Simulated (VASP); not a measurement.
# Li2Al4Si3H2O14 in VASP: electric field gradients with PBE

Aim: the electric field gradients of Li2Al4Si3H2O14 with PBE.

All numbers are computed with VASP 6.6.1; they aren't measurements. Logs are shortened: lines on timing, memory, paths and dates and some standing lists are left out, and cuts for length are marked.

**1. The cell of the first run**

The cell holds a disordered packing, 25 atoms: a = 6.926 Å, b = 6.562 Å, c = 6.836 Å, α = 86.38°, β = 95.36°, γ = 88.20°.

**2. Electric field gradients, PBE**

Contents of INCAR:

```
PREC = Accurate
ENCUT = 520
EDIFF = 1E-8
ISMEAR = 0
SIGMA = 0.01
LREAL = Auto
LASPH = T
NELM = 100
ALGO = Normal
ISIF = 2
LWAVE = F
LCHARG = F
GGA = PE
LEFG = T
ISYM = 0
NBANDS = 76
```

Contents of KPOINTS:

```
regular mesh
0
Gamma
  2 2 2
```

Contents of POSCAR:

```
Li2Al4Si3H2O14
1.0
    6.9179481900      0.1109584100     -0.3236189600
    0.1109584100      6.5573611500      0.2142010700
   -0.3236189600      0.2142010700      6.8252440700
Si Al Li H O
3 4 2 2 14
Direct
    0.4492777700      0.8081109700      0.0274848400
    0.2110367100      0.6869209500      0.3592267700
    0.9522954200      0.4937179400      0.0655700500
    0.4693108600      0.4872672100      0.6880205500
    0.2589166600      0.1147034500      0.2286611500
    0.5925646700      0.4287338100      0.3177663100
    0.6840214400      0.1539873400      0.9609404900
    0.1506659200      0.1801744400      0.8410189300
    0.4681245700      0.0402729100      0.5828884800
    0.8456091600      0.5613096600      0.7285857600
    0.9045509700     -0.0478406700      0.8292019000
    0.4072396300      0.6345611300      0.2163114300
    0.4747327600      0.2401052900      0.8065248400
    0.6698584900      0.5110475700      0.5459335000
    0.8766518900      0.0999254200      0.8159135800
    0.2595397400      0.9596038300      0.0237564800
    0.4645665200      0.7004285800      0.8272005500
    0.7435178600      0.3809642800      0.1157078400
    0.2245350800      0.9224733200      0.4201513000
    0.1154085100      0.3112217900      0.0979545100
    0.4713043200      0.2050132000      0.3393477000
    0.0060649900      0.6613842100      0.2253886500
    0.2476782100      0.5134449400      0.5346387500
    0.9304574900      0.6037700300      0.8456366400
    0.6446773800      0.9242293700      0.0925220000
```

Potentials or basis: VASP PAW PBE potentials, release 64 (Si, Al, Li_sv, H, O).

Command:

```bash
$ cat potpaw_PBE.64/Si/POTCAR potpaw_PBE.64/Al/POTCAR potpaw_PBE.64/Li_sv/POTCAR potpaw_PBE.64/H/POTCAR potpaw_PBE.64/O/POTCAR > POTCAR
$ mpirun -np 1 vasp_std > vasp.out
```

OUTCAR:

```text
PREC = Accurate
   ENCUT = 520
   EDIFF = 1E-8
   ISMEAR = 0
   LREAL = Auto
   LASPH = T
   NELM = 100
   ISIF = 2
   GGA = PE
   ISYM = 0

 ion  position               nearest neighbor table
   1  0.449  0.808  0.027-  17 1.59  25 1.61  16 1.62  12 1.72   5 2.86   7 2.87   2 3.01   6 3.16
                             4 3.24
   2  0.211  0.687  0.359-  23 1.60  19 1.63  22 1.63  12 1.78   5 2.93   3 2.94   4 2.95   1 3.01
                             6 3.14
   3  0.952  0.494  0.066-  20 1.61  24 1.62  22 1.63  18 1.70   2 2.94   7 3.02   6 3.18
   4  0.469  0.487  0.688-  17 1.74  13 1.76  14 1.77  23 1.77   6 2.79   2 2.95   7 3.04   1 3.24

   5  0.259  0.115  0.229-  21 1.73  20 1.75  16 1.78  19 1.80   8 2.69   9 2.71   1 2.86   2 2.93
                             6 3.19
   6  0.593  0.429  0.318-  21 1.72  14 1.73  18 1.84  12 1.89   4 2.79   2 3.14   1 3.16   3 3.18
                             5 3.19   7 3.22
   7  0.684  0.154  0.961-  25 1.75  13 1.77  15 1.78  18 1.91   1 2.87   3 3.02   4 3.04   6 3.22

   8  0.151  0.180  0.841-  16 1.94  15 1.98  20 2.04   5 2.69
   9  0.468  0.040  0.583-  21 1.93  13 2.07  19 2.13   5 2.71
  10  0.846  0.561  0.729-  24 1.01
  11  0.905  0.952  0.829-  15 0.98
  12  0.407  0.635  0.216-   1 1.72   2 1.78   6 1.89
  13  0.475  0.240  0.807-   4 1.76   7 1.77   9 2.07
  14  0.670  0.511  0.546-   6 1.73   4 1.77
  15  0.877  0.100  0.816-  11 0.98   7 1.78   8 1.98
  16  0.260  0.960  0.024-   1 1.62   5 1.78   8 1.94
  17  0.465  0.700  0.827-   1 1.59   4 1.74
  18  0.744  0.381  0.116-   3 1.70   6 1.84   7 1.91
  19  0.225  0.922  0.420-   2 1.63   5 1.80   9 2.13
  20  0.115  0.311  0.098-   3 1.61   5 1.75   8 2.04
  21  0.471  0.205  0.339-   6 1.72   5 1.73   9 1.93
  22  0.006  0.661  0.225-   3 1.63   2 1.63
  23  0.248  0.513  0.535-   2 1.60   4 1.77
  24  0.930  0.604  0.846-  10 1.01   3 1.62
  25  0.645  0.924  0.093-   1 1.61   7 1.75

IMPORTANT INFORMATION: All symmetrisations will be switched off!
NOSYMM: (Re-)initialisation of all symmetry stuff for point group C_1.

----------------------------------------------------------------------------------------

                                     Primitive cell

  volume of cell :     308.5133

  direct lattice vectors                    reciprocal lattice vectors
[... 758 lines left out ...]

  FORCE on cell =-STRESS in cart. coord.  units (eV):
  Direction    XX          YY          ZZ          XY          YZ          ZX
  --------------------------------------------------------------------------------------
  -------------------------------------------------------------------------------------
  Total        3.5399506      3.5398627      3.4741059     -0.0207424     -0.0031074      0.1022032
  in kB       18.3837421     18.3832853     18.0417962     -0.1077199     -0.0161372      0.5307638
  external PRESSURE =      18.2696079 kB  Pullay stress =       0.0000000 kB

 VOLUME and BASIS-vectors are now :
 -----------------------------------------------------------------------------
  energy-cutoff  :      520.00
  volume of cell :      308.51
      direct lattice vectors                 reciprocal lattice vectors
     6.917948190  0.110958410 -0.323618960     0.144919881 -0.002679424  0.006955466
     0.110958410  6.557361150  0.214201070    -0.002679424  0.152706409 -0.004919529
    -0.323618960  0.214201070  6.825244070     0.006955466 -0.004919529  0.146999093

 POSITION                                       TOTAL-FORCE (eV/Angst)
 -----------------------------------------------------------------------------------
      3.18885      5.35481      0.21529        -0.001304     -0.017045     -0.037603
      1.41991      4.60475      2.53065        -0.009555      0.008390      0.000223
      6.62149      3.35720      0.24511         0.015628     -0.026101      0.004636
      3.07808      3.39464      4.64840        -0.016749      0.039798     -0.002562
      1.72990      0.82986      1.50145         0.001002      0.038779     -0.000184
      4.04407      2.94518      2.06890         0.013592     -0.000239      0.010165
[... 17 lines left out ...]
      6.23019      4.24352      5.59989        -0.025957     -0.010478      0.000226
      4.53245      6.15186      0.62083         0.044513      0.023527     -0.001168
 -----------------------------------------------------------------------------------
    total drift:                               -0.007446      0.000027      0.005015

  FREE ENERGIE OF THE ION-ELECTRON SYSTEM (eV)
  ---------------------------------------------------
  free  energy   TOTEN  =      -173.3117122530 eV

  energy  without entropy=     -173.3117122530  energy(sigma->0) =     -173.31171225

 Electric field gradients (V/A^2)
---------------------------------------------------------------------
 ion       V_xx      V_yy      V_zz      V_xy      V_xz      V_yz
---------------------------------------------------------------------
   1     -16.492     8.394     8.097     1.882     2.150   -37.699
   2      28.527   -36.098     7.571    -3.582   -35.260    18.123
   3      18.070    -1.292   -16.779    13.284   -18.378     5.372
   4       3.073    -9.280     6.207     4.229     6.166     2.656
   5      12.218    -9.951    -2.267    -6.950   -29.061     4.949
   6      22.743    -7.152   -15.592   -24.039    -6.189   -20.842
[... 17 lines left out ...]
  24     -42.034   -38.546    80.580    26.592    63.581    -4.225
  25       7.457    21.488   -28.945    44.288    17.200   -15.025
---------------------------------------------------------------------

 Electric field gradients after diagonalization (V/A^2)
 (convention: |V_zz| > |V_xx| > |V_yy|)
----------------------------------------------------------------------
 ion       V_xx      V_yy      V_zz     asymmetry (V_yy - V_xx)/ V_zz
----------------------------------------------------------------------
   1     -30.053   -15.893    45.945       0.308
   2     -44.056   -12.844    56.899       0.549
   3     -28.732    -0.760    29.492       0.948
   4     -10.626    -1.420    12.045       0.764
   5     -24.985   -11.505    36.490       0.369
   6      36.604     2.944   -39.549       0.851
[... 17 lines left out ...]
  24     -84.106   -23.788   107.894       0.559
  25     -52.504    -6.810    59.314       0.770
----------------------------------------------------------------------

           NMR quadrupolar parameters

 Cq : quadrupolar parameter    Cq=e*Q*V_zz/h
 eta: asymmetry parameters     (V_yy - V_xx)/ V_zz
 Q  : nuclear electric quadrupole moment in mb (millibarn)
----------------------------------------------------------------------
 ion       Cq(MHz)       eta       Q (mb)
----------------------------------------------------------------------
   1       0.111       0.308       1.000
   2       0.138       0.549       1.000
   3       0.071       0.948       1.000
   4       0.029       0.764       1.000
   5       0.088       0.369       1.000
   6      -0.096       0.851       1.000
[... 17 lines left out ...]
  24       0.261       0.559       1.000
  25       0.143       0.770       1.000
----------------------------------------------------------------------
```

It took 11 min on 1 thread of AMD EPYC 7R43 (Zen 3), shared host; peak memory 0.39 GiB.

Results:

| Item | Value |
| --- | --- |
| Free energy | -173.3117 eV |
| Largest force | 0.094 eV/Å |
| Band gap on the k mesh | 4.35 eV (least direct gap 4.38 eV) |
| Largest electric field gradient by atom | Si +45.9, +56.9, +29.5; Al +12.0, +36.5, -39.5, +27.8; Li -1.6, +1.7; H +27.1, +39.0; O -83.2, -33.6, -45.2, +119.9, +46.0, +60.5, -74.1, +60.8, +67.9, +33.4, +84.7, +56.9, +107.9, +59.3 V/Å² |

Forces on the atoms (eV/Å):
```
Si  -0.001 -0.017 -0.038
Si  -0.010  0.008  0.000
Si   0.016 -0.026  0.005
Al  -0.017  0.040 -0.003
Al   0.001  0.039  0.000
Al   0.014  0.000  0.010
Al   0.010  0.001 -0.008
Li  -0.024  0.008 -0.020
Li  -0.013  0.001  0.032
H   -0.011  0.019 -0.087
H    0.029 -0.087 -0.019
O   -0.007  0.007  0.005
O    0.009 -0.010  0.015
O    0.010  0.010  0.015
O   -0.022  0.056  0.014
O   -0.029  0.044  0.002
O    0.014 -0.066 -0.011
O    0.004 -0.006  0.027
O   -0.013  0.050 -0.007
O   -0.002 -0.059  0.040
O    0.015 -0.002 -0.026
O    0.000  0.015  0.014
O    0.010 -0.037  0.040
O   -0.026 -0.010  0.000
O    0.045  0.024 -0.001
```

Levels at points of the mesh, in eV from the valence-band top:
```
           k point  band 54  band 55  band 56  band 57  band 58  band 59  band 60  band 61  band 62  band 63
(0.00, 0.00, 0.00)    -0.69    -0.63    -0.44    -0.05    -0.03     4.35     7.06     7.30     7.51     7.74
(0.50, 0.00, 0.00)    -0.73    -0.68    -0.34    -0.05    -0.02     5.47     5.75     7.41     7.56     7.91
(0.00, 0.50, 0.00)    -0.63    -0.44    -0.40    -0.14    -0.10     5.52     6.02     7.43     7.59     7.81
(0.50, 0.50, 0.00)    -0.64    -0.47    -0.32    -0.15    -0.10     6.10     6.66     6.71     6.96     7.85
(0.00, 0.00, 0.50)    -0.65    -0.50    -0.39    -0.24    -0.02     5.39     5.92     7.12     7.65     7.68
(0.50, 0.00, 0.50)    -0.65    -0.50    -0.41    -0.18    -0.01     6.09     6.29     6.62     6.92     7.86
(0.00, 0.50, 0.50)    -0.71    -0.63    -0.39    -0.04     0.00     6.19     6.58     6.75     7.07     7.94
(0.50, 0.50, 0.50)    -0.69    -0.60    -0.38    -0.03    -0.02     6.59     7.05     7.20     7.34     7.54
```

Electric field gradients, principal values (V/Å²):
```tsv
atom	least	middle	greatest (by size)
1 Si	-15.893	-30.053	45.945
2 Si	-12.844	-44.056	56.899
3 Si	-0.760	-28.732	29.492
4 Al	-1.420	-10.626	12.045
5 Al	-11.505	-24.985	36.490
6 Al	2.944	36.604	-39.549
7 Al	-9.061	-18.727	27.788
8 Li	0.430	1.124	-1.554
9 Li	-0.744	-0.937	1.681
10 H	-12.620	-14.494	27.114
11 H	-18.335	-20.657	38.992
12 O	16.870	66.353	-83.223
13 O	7.834	25.807	-33.641
14 O	9.748	35.453	-45.201
15 O	-33.337	-86.580	119.917
16 O	-2.066	-43.983	46.049
17 O	-6.966	-53.492	60.458
18 O	27.945	46.151	-74.096
19 O	-17.943	-42.807	60.750
20 O	-19.403	-48.539	67.942
21 O	-3.229	-30.146	33.375
22 O	-24.379	-60.340	84.719
23 O	-8.812	-48.078	56.890
24 O	-23.788	-84.106	107.894
25 O	-6.810	-52.504	59.314
```

Caveat: the k points lie up to 0.48 Å⁻¹ apart; the cutoff is under 1.25 times the usual one of these potentials, so pressure, stress and relaxed cells hold a basis-set (Pulay) error; without QUAD_EFG the Cq values of the log hold for a quadrupole moment of 1 mb, not for the nuclei.
